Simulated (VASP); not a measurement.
# LuAl3 (Pm-3m) in VASP: further runs

The runs below take LuAl3 through single point, relaxation of cell and atoms, with PBEsol.

Program: VASP 6.6.1. These are calculated values, not measurements. Logs are shortened: lines on timing, memory, paths and dates and some standing lists are left out, and cuts for length are marked.

**1. The cell of the first run**

It takes space group Pm-3m (No. 221, cubic). The conventional cell has a = 4.317 Å, b = 4.317 Å, c = 4.317 Å, α = 90.00°, β = 90.00°, γ = 90.00°. Within 2.9 Å of Lu (site symmetry m-3m) lie 6 Al at 2.16 Å. Al (site symmetry 4/mmm) has 2 Lu at 2.16 Å within 2.9 Å.

**2. Single point, PBEsol**

Input file INCAR:

```
SYSTEM = LuAl3
ALGO = Normal
EDIFF = 1E-6
ENCUT = 600
GGA = PS
GGA_COMPAT = .False.
ISIF = 2
ISMEAR = 0
LASPH = .True.
LCHARG = .True.
LELF = .True.
LREAL = .False.
LVHAR = .True.
LWAVE = .False.
NBANDS = 25
NELM = 120
PREC = Accurate
SIGMA = 0.1
```

Input file KPOINTS:

```
k-points
0
Gamma
  6 6 6
  0 0 0
```

Input file POSCAR:

```
LuAl3
1.0
    4.3166755969      0.0000000000      0.0000000000
    0.0000000000      4.3166755969      0.0000000000
    0.0000000000      0.0000000000      4.3166755969
Lu Al
1 3
Direct
    0.0000000000      0.0000000000      0.0000000000
    0.5000000000      0.0000000000      0.0000000000
    0.0000000000      0.0000000000      0.5000000000
    0.0000000000      0.5000000000      0.0000000000
```

Potentials or basis: VASP PAW PBE potentials, release 64 (Lu, Al).

Command:

```
> cat potpaw_PBE.64/Lu/POTCAR potpaw_PBE.64/Al/POTCAR > POTCAR
> mpirun -np 1 vasp_std > vasp.out
```

OUTCAR:

```text
SYSTEM = LuAl3
   EDIFF = 1E-6
   ENCUT = 600
   GGA = PS
   ISIF = 2
   ISMEAR = 0
   LASPH = .True.
   LREAL = .False.
   NELM = 120
   PREC = Accurate

 ion  position               nearest neighbor table
   1  0.000  0.000  0.000-   2 2.16   3 2.16   4 2.16   3 2.16   4 2.16   2 2.16
   2  0.500  0.000  0.000-   1 2.16   1 2.16   4 3.05   3 3.05   4 3.05   3 3.05   3 3.05   4 3.05
                             3 3.05   4 3.05
   3  0.000  0.000  0.500-   1 2.16   1 2.16   4 3.05   2 3.05   2 3.05   4 3.05   4 3.05   4 3.05
                             2 3.05   2 3.05
   4  0.000  0.500  0.000-   1 2.16   1 2.16   3 3.05   3 3.05   2 3.05   2 3.05   3 3.05   3 3.05
                             2 3.05   2 3.05

  LATTYP: Found a simple cubic cell.
 ALAT       =     4.3166755969

  Lattice vectors:

 A1 = (   4.3166755969,   0.0000000000,   0.0000000000)
 A2 = (   0.0000000000,   4.3166755969,   0.0000000000)
 A3 = (   0.0000000000,   0.0000000000,   4.3166755969)

Analysis of symmetry for initial positions (statically):
=====================================================================
 Subroutine PRICEL returns:
 Original cell was already a primitive cell.

 Routine SETGRP: Setting up the symmetry group for a
 simple cubic supercell.

 Subroutine GETGRP returns: Found 48 space group operations
 (whereof 48 operations were pure point group operations)
 out of a pool of 48 trial point group operations.

The static configuration has the point symmetry O_h .

Analysis of symmetry for dynamics (positions and initial velocities):
=====================================================================
 Subroutine PRICEL returns:
 Original cell was already a primitive cell.

 Routine SETGRP: Setting up the symmetry group for a
 simple cubic supercell.

 Subroutine GETGRP returns: Found 48 space group operations
 (whereof 48 operations were pure point group operations)
 out of a pool of 48 trial point group operations.

The dynamic configuration has the point symmetry O_h .

 Subroutine INISYM returns: Found 48 space group operations
 (whereof 48 operations are pure point group operations),
 and found     1 'primitive' translations

----------------------------------------------------------------------------------------

                                     Primitive cell

  volume of cell :      80.4356

  direct lattice vectors                    reciprocal lattice vectors
     4.316675597  0.000000000  0.000000000     0.231659752  0.000000000  0.000000000
     0.000000000  4.316675597  0.000000000     0.000000000  0.231659752  0.000000000
[... 87 lines left out ...]
   NSW    =      0    number of steps for IOM
   IBRION =     -1    ionic relax: 0-MD 1-quasi-New 2-CG
   NFREE  =      0    steps in history (QN), initial steepest desc. (CG)
   ISIF   =      2    stress and relaxation
   ISYM   =      2    0-nonsym 1-usesym 2-fastsym
   POTIM  = 0.5000    time-step for ionic-motion
   TEBEG  =    0.0;   TEEND  =   0.0 temperature during run
   PSTRESS=    0.0 pullay stress
   NELECT =      34.0000    total number of electrons
   NUPDOWN=      -1.0000    fix difference up-down
   EMIN   =  10.00;   EMAX   =-10.00  energy-range for DOS
   EFERMI =   0.00;   METHOD = LEGACY
   ISMEAR =     0;   SIGMA  =   0.10  broadening in eV -4-tet -1-fermi 0-gaus
   EFERMI_NEDOS =   21; number of points for ismear=-14 and -15
   IALGO  =     38    algorithm
   IMIX   =      4    mixing-type and parameters
     AMIX     =   0.40;   BMIX     =  1.00
     AMIX_MAG =   1.60;   BMIX_MAG =  1.00
  volume/ion in A,a.u.               =      20.11       135.70
  Fermi-wavevector in a.u.,A,eV,Ry     =   1.228622  2.321759 20.538168  1.509513
  Thomas-Fermi vector in A             =   2.363541
   LORBIT       =      0    0 simple, 1 ext, 2 COOP (PROOUT), +10 PAW based schemes
   GGA     = PS    functional components
   LHFCALC =     F    Hartree Fock is set to
   AEXX    =    0.0000 exact exchange contribution
   IVDW    =     0    specifies the selected vdW correction
   LEPSILON=     F    determine dielectric tensor
   LRPA    =     F    only Hartree local field effects (RPA)
 non-spin polarized calculation
 Gauss-broadening in eV      SIGMA  =   0.10
  energy-cutoff  :      600.00
  volume of cell :       80.44
 maximum number of plane-waves:      2730
 NGX is ok and might be reduce to    36
   NGX = 17   NGY = 17   NGZ = 17

 number of electron      34.0000010 magnetization

 Free energy of the ion-electron system (eV)
  ---------------------------------------------------
  ext. energy  EPLUGINS =         0.00000000
  ---------------------------------------------------
  free energy    TOTEN  =        -3.89235837 eV

  energy without entropy =       -3.87091350  energy(sigma->0) =       -3.88163594

 E-fermi :   3.8264     XC(G=0):  -9.8302

 val. band max:        3.8223575523   @ k =   0.5000   0.3333   0.3333
 cond. band min:       3.8495173183   @ k =   0.5000   0.3333   0.1667
 fundamental gap:      0.0271597659
 Fermi energy:         3.8263776602

 k-point     1 :       0.0000    0.0000    0.0000
  band No.  band energies     occupation
      1     -51.2763      2.00000
      2     -22.4875      2.00000
      3     -22.4875      2.00000
      4     -22.4875      2.00000
      5      -3.9861      2.00000
      6      -0.8123      2.00000
[... 549 lines left out ...]
     24      11.0075      0.00000
     25      14.3458      0.00000

------------------------ aborting loop because EDIFF is reached ----------------------------------------

  FORCE on cell =-STRESS in cart. coord.  units (eV):
  Direction    XX          YY          ZZ          XY          YZ          ZX
  --------------------------------------------------------------------------------------
  -------------------------------------------------------------------------------------
  Total       22.6621115     22.6621115     22.6621115     -0.0000000     -0.0000000      0.0000000
  in kB      451.4012090    451.4012090    451.4012090     -0.0000000     -0.0000000      0.0000000
  external PRESSURE =     451.4012090 kB  Pullay stress =       0.0000000 kB

 VOLUME and BASIS-vectors are now :
 -----------------------------------------------------------------------------
  energy-cutoff  :      600.00
  volume of cell :       80.44
      direct lattice vectors                 reciprocal lattice vectors
     4.316675597  0.000000000  0.000000000     0.231659752  0.000000000  0.000000000
     0.000000000  4.316675597  0.000000000     0.000000000  0.231659752  0.000000000
     0.000000000  0.000000000  4.316675597     0.000000000  0.000000000  0.231659752

 POSITION                                       TOTAL-FORCE (eV/Angst)
 -----------------------------------------------------------------------------------
      0.00000      0.00000      0.00000         0.000000      0.000000      0.000000
      2.15834      0.00000      0.00000         0.000000      0.000000      0.000000
      0.00000      0.00000      2.15834         0.000000      0.000000      0.000000
      0.00000      2.15834      0.00000         0.000000      0.000000      0.000000
 -----------------------------------------------------------------------------------
    total drift:                                0.000000     -0.000000     -0.000000

  FREE ENERGIE OF THE ION-ELECTRON SYSTEM (eV)
  ---------------------------------------------------
  free  energy   TOTEN  =        -3.8923583714 eV

  energy  without entropy=       -3.8709134989  energy(sigma->0) =       -3.88163594
```

Run time: 58 s. Hardware: 1 thread of Intel Xeon (Emerald Rapids), shared host; peak memory 0.24 GiB.

Results:

```
Free energy            : -3.8924 eV
Pressure               : 45.1 GPa
Band gap on the k mesh : zero (bands 17 and 18 overlap by 2.44 eV)
```

Caveat: the cell stands under pressure; the PAW data sets were made with another functional, which shifts forces and pressure a little; spin-orbit coupling is left out, which moves the levels of the heavy elements.

**3. Single point, PBEsol**

This run uses another cell than the first one, of 42.98 Å³/atom.

Input file INCAR:

```
PREC = Accurate ; ENCUT = 600
EDIFF = 1E-6 ; ISMEAR = 0
SIGMA = 0.1 ; LREAL = False
LASPH = True ; NELM = 120
ALGO = Normal ; ISIF = 2
LWAVE = False ; LCHARG = False
GGA = PS ; NBANDS = 25
GGA_COMPAT = False
```

Input file KPOINTS:

```
Automatic mesh
0
Gamma
  6 6 6
```

Input file POSCAR:

```
LuAl3
1.0
    5.5602539718      0.0000000000      0.0000000000
    0.0000000000      5.5602539718      0.0000000000
    0.0000000000      0.0000000000      5.5602539718
Lu Al
1 3
Direct
    0.0000000000      0.0000000000      0.0000000000
    0.5000000000      0.0000000000      0.0000000000
    0.0000000000      0.0000000000      0.5000000000
    0.0000000000      0.5000000000      0.0000000000
```

Potentials or basis: VASP PAW PBE potentials, release 64 (Lu, Al).

Command:

```
> cat potpaw_PBE.64/Lu/POTCAR potpaw_PBE.64/Al/POTCAR > POTCAR
> mpirun -np 1 vasp_std > vasp.out
```

Wall time 2.4 min (1 thread of Intel Xeon (Emerald Rapids), shared host); peak memory 0.39 GiB.

It converged, with:

| Item | Value |
| --- | --- |
| Free energy | -11.1965 eV |
| Pressure | 0.0 GPa |
| Band gap on the k mesh | zero (bands 17 and 18 overlap by 1.26 eV) |

Levels at points of the mesh, in eV from the Fermi level:
| k point | band 13 | band 14 | band 15 | band 16 | band 17 | band 18 | band 19 | band 20 | band 21 | band 22 |
| --- | --- | --- | --- | --- | --- | --- | --- | --- | --- | --- |
| (0.00, 0.00, 0.00) | -3.38 | -3.38 | -0.29 | -0.29 | -0.29 | 1.65 | 1.65 | 1.65 | 2.89 | 2.98 |
| (0.50, 0.00, 0.00) | -3.94 | -3.29 | -0.60 | 0.25 | 0.25 | 0.27 | 0.27 | 1.72 | 1.75 | 1.93 |
| (0.50, 0.50, 0.00) | -3.71 | -3.71 | -1.34 | -1.17 | 0.10 | 0.37 | 0.37 | 0.98 | 2.00 | 2.00 |
| (0.50, 0.50, 0.50) | -3.49 | -3.49 | -3.01 | -1.01 | -1.01 | -1.01 | 0.14 | 0.14 | 3.41 | 4.83 |

Caveat: the PAW data sets were made with another functional, which shifts forces and pressure a little; spin-orbit coupling is left out, which moves the levels of the heavy elements.

**4. Relaxation of cell and atoms, PBEsol, target pressure 30 GPa, at which the enthalpy is minimised**

This run uses another cell than the first one, of 18.13 Å³/atom.

Input file INCAR:

```
PREC     = Accurate       # precision mode
ENCUT    = 600            # plane-wave cutoff, eV
EDIFF    = 1E-7           # SCF threshold, eV
ISMEAR   = 0              # smearing method
SIGMA    = 0.1            # smearing width, eV
LREAL    = F              # projectors in reciprocal space
LASPH    = T              # aspherical terms in the spheres
NELM     = 120            # most SCF steps
ALGO     = Normal         # electronic algorithm
ISIF     = 3              # what is computed and relaxed
LWAVE    = F              # write WAVECAR
LCHARG   = F              # write CHGCAR
GGA      = PS             # functional
IBRION   = 2              # ionic algorithm
NSW      = 80             # ionic steps
EDIFFG   = -0.03          # ionic threshold
PSTRESS  = 300.0        
GGA_COMPAT= F            
NELMIN   = 4
```

KPOINTS is that of step 3.

Input file POSCAR:

```
LuAl3
1.0
    4.1700000000      0.0000000000      0.0000000000
    0.0000000000      4.1700000000      0.0000000000
    0.0000000000      0.0000000000      4.1700000000
Lu Al
1 3
Direct
    0.0000000000      0.0000000000      0.0000000000
    0.0000000000      0.5000000000      0.5000000000
    0.5000000000      0.0000000000      0.5000000000
    0.5000000000      0.5000000000      0.0000000000
```

Potentials or basis: VASP PAW PBE potentials, release 64 (Lu, Al).

Command:

```
> cat potpaw_PBE.64/Lu/POTCAR potpaw_PBE.64/Al/POTCAR > POTCAR
> mpirun -np 1 vasp_std > vasp.out
```

OUTCAR:

```text
PREC = Accurate
   ENCUT = 600
   EDIFF = 1E-7
   ISMEAR = 0
   LREAL = F
   LASPH = T
   NELM = 120
   ISIF = 3
   GGA = PS
   IBRION = 2
   NSW = 80
   EDIFFG = -0.03
   PSTRESS = 300.0
   NELMIN = 4

 ion  position               nearest neighbor table
   1  0.000  0.000  0.000-   2 2.95   3 2.95   4 2.95   2 2.95   3 2.95   2 2.95   4 2.95   2 2.95
                             3 2.95   4 2.95   3 2.95   4 2.95
   2  0.000  0.500  0.500-   1 2.95   3 2.95   4 2.95   1 2.95   4 2.95   1 2.95   3 2.95   1 2.95
                             3 2.95   4 2.95   4 2.95   3 2.95
   3  0.500  0.000  0.500-   1 2.95   2 2.95   4 2.95   1 2.95   4 2.95   2 2.95   4 2.95   4 2.95
                             1 2.95   2 2.95   1 2.95   2 2.95
   4  0.500  0.500  0.000-   1 2.95   2 2.95   3 2.95   2 2.95   3 2.95   1 2.95   3 2.95   3 2.95
                             1 2.95   2 2.95   2 2.95   1 2.95

  LATTYP: Found a simple cubic cell.
 ALAT       =     4.1700000000

  Lattice vectors:

[... 222 lines left out ...]

 val. band max:       11.6730487953   @ k =   0.5000   0.3333   0.1667
 cond. band min:      11.8314237682   @ k =   0.3333   0.0000   0.0000
 fundamental gap:      0.1583749729
 Fermi energy:        11.7798755982

 k-point     1 :       0.0000    0.0000    0.0000
  band No.  band energies     occupation
      1     -43.2000      2.00000
      2     -14.2373      2.00000
      3     -14.2373      2.00000
      4     -14.2373      2.00000
      5      -1.1931      2.00000
      6       7.1244      2.00000
[... 588 lines left out ...]
--------------------------------------- Ionic step        5  -------------------------------------------

 number of electron      33.9999990 magnetization

 Free energy of the ion-electron system (eV)
  ---------------------------------------------------
  ext. energy  EPLUGINS =         0.00000000
  ---------------------------------------------------
  free energy    TOTEN  =       -17.84135642 eV

  energy without entropy =      -17.83303539  energy(sigma->0) =      -17.83719591

 E-fermi :   8.4560     XC(G=0): -11.8515

 val. band max:        8.4022867614   @ k =   0.5000   0.3333   0.1667
 cond. band min:       8.4722834260   @ k =   0.1667   0.1667   0.0000
 fundamental gap:      0.0699966646
 Fermi energy:         8.4559851270

 k-point     1 :       0.0000    0.0000    0.0000
  band No.  band energies     occupation
      1     -46.8241      2.00000
      2     -17.6673      2.00000
      3     -17.6673      2.00000
      4     -17.6673      2.00000
      5      -2.8324      2.00000
      6       3.9019      2.00000
[... 504 lines left out ...]
  energy  without entropy=      -17.8330353923  energy(sigma->0) =      -17.83719591

  enthalpy is  TOTEN    =        -7.1261541015 eV   P V=       10.7152023167

 reached required accuracy - stopping structural energy minimisation
```

Wall time 4.5 min (1 thread of Intel Xeon 8481C, shared host); peak memory 0.25 GiB.

What came out:

- Free energy: -17.8414 eV
- Relaxed volume: 14.31 Å³/atom
- Relaxed cell: a = 3.854 Å, b = 3.854 Å, c = 3.854 Å, α = 90.00°, β = 90.00°, γ = 90.00°
- Space group after relaxing (to 0.1 Å): Pm-3m (No. 221)
- Energy change on relaxing (the run minimises the enthalpy): +274.7 meV/atom
- Ionic steps: 5
- Pressure after relaxing: 30.1 GPa
- Band gap on the k mesh: zero (bands 17 and 18 overlap by 4.16 eV)

Step by step:
| step | energy change (eV) | largest force (eV/Å) | pressure (GPa) | volume (Å³) |
| --- | --- | --- | --- | --- |
| 1 | 0.0000 | 0.0000 | -1.12 | 72.51 |
| 2 | 8.2564 | 0.0000 | 138.45 | 41.48 |
| 3 | 0.8914 | 0.0000 | 26.11 | 58.41 |
| 4 | 1.0474 | 0.0000 | 29.20 | 57.50 |
| 5 | 1.0986 | 0.0000 | 30.10 | 57.23 |

Final structure:
```yaml
crystal:
  lattice:
    - [3.85357, 0.00000, 0.00000]
    - [0.00000, 3.85357, 0.00000]
    - [0.00000, 0.00000, 3.85357]
  atoms:
    - { symbol: Lu, position: [0.00000, 0.00000, 0.00000] }
    - { symbol: Al, position: [0.00000, 0.50000, 0.50000] }
    - { symbol: Al, position: [0.50000, 0.00000, 0.50000] }
    - { symbol: Al, position: [0.50000, 0.50000, 0.00000] }
```

Caveat: the cell is relaxed towards a set pressure, so the run minimises the enthalpy, not the energy; the volume moved by over 15 % at a fixed basis, so the end points are rough; the PAW data sets were made with another functional, which shifts forces and pressure a little; spin-orbit coupling is left out, which moves the levels of the heavy elements.

**5. The runs side by side**

| task | cell | gap on the mesh (eV) | pressure (GPa) |
| --- | --- | --- | --- |
| single point | a = 4.317 Å, 4 atoms, atomic positions A | none | 45.1 |
| single point | a = 5.560 Å, 4 atoms, atomic positions A | none | 0.0 |
| relaxation of cell and atoms | relaxed to 30 GPa from a = 4.170 Å, 4 atoms, atomic positions B | none | 30.1 |

Alike in all rows: level PBEsol; potentials or basis VASP PAW PBE potentials, release 64 (Lu, Al); no spin polarisation; k mesh 6 × 6 × 6; cutoff (eV) 600; smearing gaussian 0.1 eV.

Caveats: the PAW data sets were made with another functional, which shifts forces and pressure a little; spin-orbit coupling is left out, which moves the levels of the heavy elements; the cell stands under pressure (at least some runs); the cell is relaxed towards a set pressure, so the run minimises the enthalpy, not the energy (at least some runs); the volume moved by over 15 % at a fixed basis, so the end points are rough (at least some runs).

Total energies depend on the potentials used, so only differences within one code and one set of settings carry meaning.

The gap in the log of VASP goes by the Fermi energy; the results here count the filled bands.